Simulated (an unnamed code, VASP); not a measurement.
## Two plane-wave programs on LiBeAl

```
CELL_PARAMETERS angstrom
2.71999 0.00000 0.00000
-1.35999 2.35558 0.00000
0.00000 0.00000 6.43188
ATOMIC_POSITIONS crystal
Li 0.66667 0.33333 0.66153
Be 0.00000 0.00000 0.99523
Al 0.33333 0.66667 0.29843
```

Alike in both runs: functional PBE; k mesh 6 × 6 × 4; occupations gaussian, width 0.1 eV; no spin polarisation.

The unnamed code relaxed the structure, and its values are those at the end. VASP's run is a single point on that final structure, the one shown.

```csv
,VASP,unnamed code
version,VASP 6.6.1,unnamed code
potentials or method,"VASP PAW PBE potentials, release 64 (Li_sv, Be, Al)","scalar-relativistic, plane waves, PAW"
plane-wave cutoff (eV),520,420
valence electrons in the cell,8,8
```

The unnamed code gave:

* gap on the k mesh at the Fermi level (eV): none
* rms of the force components (eV/Å): 0.008

Which values does VASP return?

gap on the k mesh at the Fermi level (eV): none; rms of the force components (eV/Å): 0.009.

A gap of «none» marks a metal or a gap that the smearing closes.

Caveats: the k mesh is coarse (spacing up to 0.44 Å⁻¹), so the values aren't converged.

Cost of the runs:

|  | unnamed code | VASP |
| --- | --- | --- |
| wall time | 13 s | not given |
| run on | 1 thread | 1 core |
| processor | Intel Xeon at 2.7 GHz | Intel Xeon 6975P-C (Granite Rapids) |
| launch command | `dft run input.yaml --threads 1 --pin off --max-ram 2560MiB --backend cpu --events-out ev --progress --plain --runs-dir out` | `mpirun -np 1 vasp_std > vasp.out` |

Each run was timed once on a host shared with other jobs, which can slow it. The unnamed code's time covers its whole relaxation, of 5 steps. The unnamed code was a development build. These times show the scale of the cost.
